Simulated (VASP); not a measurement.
VASP input:

**KPOINTS**
```
Automatic mesh
0
Gamma
9 9 5
0 0 0
```

POSCAR:
```
Dy
1
    1.8309000000    -3.1712120000     0.0000000000
    1.8309000000     3.1712120000     0.0000000000
    0.0000000000     0.0000000000     5.7630000000
Dy
2
Direct
  0.3333330000   0.6666670000   0.2500000000
  0.6666670000   0.3333330000   0.7500000000
```

### INCAR
```
SYSTEM = Dy
PREC = Accurate
ENCUT = 400
EDIFF = 1E-6
NELM = 100
ALGO = Normal
LREAL = .FALSE.
LASPH = .TRUE.
ISMEAR = 1
SIGMA = 1.0
GGA = PE
LMAXMIX = 6
LWAVE = .FALSE.
LCHARG = .FALSE.
ISIF = 2
```

POTCAR, in this order: Dy_3 (PBE.64 set). Program: vasp_std.

What VASP printed:

### standard output
```
 POSCAR found type information on POSCAR Dy
 POSCAR found :  1 types and       2 ions
 Reading from existing POTCAR
 Reading from existing POTCAR
 LDA part: xc-table for (Slater+PW92), standard interpolation
 POSCAR, INCAR and KPOINTS ok, starting setup
 WAVECAR not read
 entering main loop
       N       E                     dE             d eps       ncg     rms          rms(c)
DAV:   1     0.383569328210E+02    0.38357E+02   -0.77895E+03   944   0.102E+03
DAV:   2    -0.631986203746E+01   -0.44677E+02   -0.43650E+02   946   0.262E+02
DAV:   3    -0.901139766993E+01   -0.26915E+01   -0.24864E+01  1326   0.342E+01
DAV:   4    -0.910563311401E+01   -0.94235E-01   -0.94239E-01  1202   0.742E+00
DAV:   5    -0.910828626490E+01   -0.26532E-02   -0.27157E-02  1398   0.983E-01    0.233E+01
DAV:   6    -0.910358496751E+01    0.47013E-02   -0.26607E-02  1437   0.149E+00    0.139E+01
DAV:   7    -0.910938906700E+01   -0.58041E-02   -0.50563E-02  1407   0.205E+00    0.237E-01
DAV:   8    -0.910902966067E+01    0.35941E-03   -0.27708E-03  1206   0.446E-01    0.583E-02
DAV:   9    -0.910904719149E+01   -0.17531E-04   -0.21479E-04  1155   0.137E-01    0.321E-02
DAV:  10    -0.910903960751E+01    0.75840E-05   -0.30810E-05  1293   0.505E-02    0.435E-02
DAV:  11    -0.910903962253E+01   -0.15016E-07    0.20918E-06  1141   0.185E-02

 -----------------------------------------------------------------------------
|                                                                             |
|               ----> ADVICE to this user running VASP <----                  |
|                                                                             |
|     Your highest band is occupied at some k-points! Unless you are          |
|     performing a calculation for an insulator or semiconductor, without     |
|     unoccupied bands, you have included TOO FEW BANDS!! Please increase     |
|     the parameter NBANDS in file INCAR to ensure that the highest band      |
|     is unoccupied at all k-points. It is always recommended to include      |
|     a few unoccupied bands to accelerate the convergence of                 |
|     molecular-dynamics runs (even for insulators or semiconductors),        |
|     since the presence of unoccupied bands improves wavefunction            |
|     prediction and helps to suppress 'band-crossings'.                      |
|                                                                             |
 -----------------------------------------------------------------------------

   1 F= -.91090396E+01 E0= -.90935212E+01  d E =-.465553E-01
```

File OUTCAR:
```
------------------------ aborting loop because EDIFF is reached ----------------------------------------
  FORCE on cell =-STRESS in cart. coord.  units (eV):
  Direction    XX          YY          ZZ          XY          YZ          ZX
  --------------------------------------------------------------------------------------
  Total       -0.7191243     -0.7191244     -0.7618320      0.0000000      0.0000000      0.0000000
  in kB      -17.2165462    -17.2165481    -18.2390116      0.0000000      0.0000000      0.0000000
  external PRESSURE =     -17.5573687 kB  Pullay stress =       0.0000000 kB
  volume of cell :       66.92
      direct lattice vectors                 reciprocal lattice vectors
     1.830900000 -3.171212000  0.000000000     0.273089737 -0.157668425  0.000000000
     1.830900000  3.171212000  0.000000000     0.273089737  0.157668425  0.000000000
     0.000000000  0.000000000  5.763000000     0.000000000  0.000000000  0.173520736
 POSITION                                       TOTAL-FORCE (eV/Angst)
 -----------------------------------------------------------------------------------
      1.83090      1.05707      1.44075         0.000000     -0.000000      0.000000
      1.83090     -1.05707      4.32225        -0.000000      0.000000      0.000000
 -----------------------------------------------------------------------------------
    total drift:                               -0.000004      0.000106     -0.000010
  FREE ENERGIE OF THE ION-ELECTRON SYSTEM (eV)
  ---------------------------------------------------
  free  energy   TOTEN  =        -9.1090396225 eV

  energy  without entropy=       -9.0624843132  energy(sigma->0) =       -9.09352119
```
(Selected blocks of OUTCAR.)

Q: From input and log, find the fault in this run and mend it.

A: The cause: SIGMA is far too large. The run ends without an error. Against the sound run, the energy per atom (σ→0) drops by 0.023 eV/atom; the pressure rises by 0.14 GPa. To mend it, set SIGMA = 0.1.

The mended run (PBE GGA, plane waves, VASP's PBE PAW potentials (set 64)) converges, and its OSZICAR ends with
```
   1 F= -.90474044E+01 E0= -.90478167E+01  d E =0.123706E-02
```

The compound is Dy in the hcp structure. The cell was not relaxed at this level. VASP's warning that the highest band is occupied came only with SIGMA = 1.0, whose broad smearing reaches the top band; with SIGMA = 0.1 and the same number of bands it is gone. The 4f electrons are frozen in the core of the lanthanide potential, so the 4f levels and their magnetism are missing.
